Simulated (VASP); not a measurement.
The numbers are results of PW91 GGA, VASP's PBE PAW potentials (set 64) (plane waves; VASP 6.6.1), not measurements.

Input for VASP

### INCAR
```
ALGO=Normal
EDIFF=1E-7
ENCUT=520
GGA=91
ISIF=2
ISMEAR=-5
LASPH=.TRUE.
LCHARG=.TRUE.
LMAXMIX=4
LORBIT=11
LREAL=.FALSE.
LWAVE=.FALSE.
NEDOS=601
NELM=100
PREC=Accurate
SYSTEM=ZrN
```

File KPOINTS:
```
Automatic
0
G
 15 15 15
```

**POSCAR**
```
ZrN
4.5980440
  0.0000000000   0.5000000198   0.5000000198
  0.5000000198   0.0000000000   0.5000000198
  0.5000000198   0.5000000198   0.0000000000
Zr N
1 1
Cart
  0.0000000000   0.0000000000   0.0000000000
  0.5000000198   0.5000000198   0.5000000198
```

POTCAR, in this order: Zr_sv N (PBE.64 set). Program: vasp_std.

The run wrote:

OUTCAR:
```
 ion  position               nearest neighbor table
   1  0.000  0.000  0.000-   2 2.30   2 2.30   2 2.30   2 2.30   2 2.30   2 2.30
   2  0.500  0.500  0.500-   1 2.30   1 2.30   1 2.30   1 2.30   1 2.30   1 2.30
  LATTYP: Found a face centered cubic cell.
 ALAT       =     4.5980441824
 Subroutine PRICEL returns:
 Original cell was already a primitive cell.
 Subroutine GETGRP returns: Found 48 space group operations
The static configuration has the point symmetry O_h .
The dynamic configuration has the point symmetry O_h .
 Subroutine INISYM returns: Found 48 space group operations
 Subroutine IBZKPT returns following result:
 Found    120 irreducible k-points:

 Following reciprocal coordinates:
            Coordinates               Weight
  0.000000  0.000000  0.000000      1.000000
  0.066667  0.000000  0.000000      8.000000
  0.133333  0.000000  0.000000      8.000000
  0.200000  0.000000  0.000000      8.000000
  0.266667  0.000000  0.000000      8.000000
  0.333333  0.000000  0.000000      8.000000
  0.400000  0.000000  0.000000      8.000000
  0.466667  0.000000  0.000000      8.000000
  0.066667  0.066667  0.000000      6.000000
...
```

File OSZICAR:
```
       N       E                     dE             d eps       ncg     rms          rms(c)
DAV:   1     0.132481116891E+03    0.13248E+03   -0.95755E+03  2880   0.141E+03
DAV:   2    -0.169746355797E+02   -0.14946E+03   -0.14123E+03  3404   0.371E+02
DAV:   3    -0.237501726412E+02   -0.67755E+01   -0.66975E+01  3864   0.770E+01
DAV:   4    -0.240304519776E+02   -0.28028E+00   -0.27988E+00  4040   0.142E+01
DAV:   5    -0.240366551422E+02   -0.62032E-02   -0.62020E-02  3768   0.178E+00    0.219E+01
DAV:   6    -0.205320725526E+02    0.35046E+01   -0.18503E+01  3548   0.343E+01    0.906E+00
DAV:   7    -0.204572986808E+02    0.74774E-01   -0.12750E+00  3764   0.896E+00    0.626E+00
DAV:   8    -0.204402192344E+02    0.17079E-01   -0.22230E-01  3376   0.425E+00    0.100E+00
DAV:   9    -0.204337865587E+02    0.64327E-02   -0.58293E-02  3752   0.156E+00    0.442E-01
DAV:  10    -0.204334268317E+02    0.35973E-03   -0.45355E-03  3312   0.745E-01    0.222E-01
DAV:  11    -0.204334120295E+02    0.14802E-04   -0.31632E-04  3280   0.211E-01    0.347E-02
DAV:  12    -0.204334077397E+02    0.42898E-05   -0.78941E-06  4068   0.275E-02    0.955E-03
DAV:  13    -0.204334078557E+02   -0.11598E-06   -0.71699E-07  3328   0.861E-03    0.146E-03
DAV:  14    -0.204334078775E+02   -0.21778E-07   -0.44754E-08  1884   0.195E-03
   1 F= -.20433408E+02 E0= -.20433408E+02  d E =0.000000E+00
```

### OUTCAR
```
------------------------ aborting loop because EDIFF is reached ----------------------------------------
  FORCE on cell =-STRESS in cart. coord.  units (eV):
  Direction    XX          YY          ZZ          XY          YZ          ZX
  --------------------------------------------------------------------------------------
  Total        0.0078229      0.0078229      0.0078229      0.0000000      0.0000000      0.0000000
  in kB        0.5157287      0.5157287      0.5157287      0.0000000      0.0000000      0.0000000
  external PRESSURE =       0.5157287 kB  Pullay stress =       0.0000000 kB
  volume of cell :       24.30
      direct lattice vectors                 reciprocal lattice vectors
     0.000000000  2.299022091  2.299022091    -0.217483774  0.217483774  0.217483774
     2.299022091  0.000000000  2.299022091     0.217483774 -0.217483774  0.217483774
     2.299022091  2.299022091  0.000000000     0.217483774  0.217483774 -0.217483774
  FREE ENERGIE OF THE ION-ELECTRON SYSTEM (eV)
  ---------------------------------------------------
  free  energy   TOTEN  =       -20.4334078775 eV

  energy  without entropy=      -20.4334078775  energy(sigma->0) =      -20.43340788

 total charge

# of ion       s       p       d       tot
------------------------------------------
    1        2.159   6.027   1.666   9.852
    2        1.240   2.477   0.000   3.717
--------------------------------------------------
tot          3.398   8.504   1.666  13.568
```
(Selected blocks of OUTCAR.)

For a metal the tetrahedron method with Blöchl corrections gives inexact stress and forces.

The compound is ZrN in the rock salt structure. It was relaxed first. The electron count is odd and the run is not spin-polarised, which forces a metal.
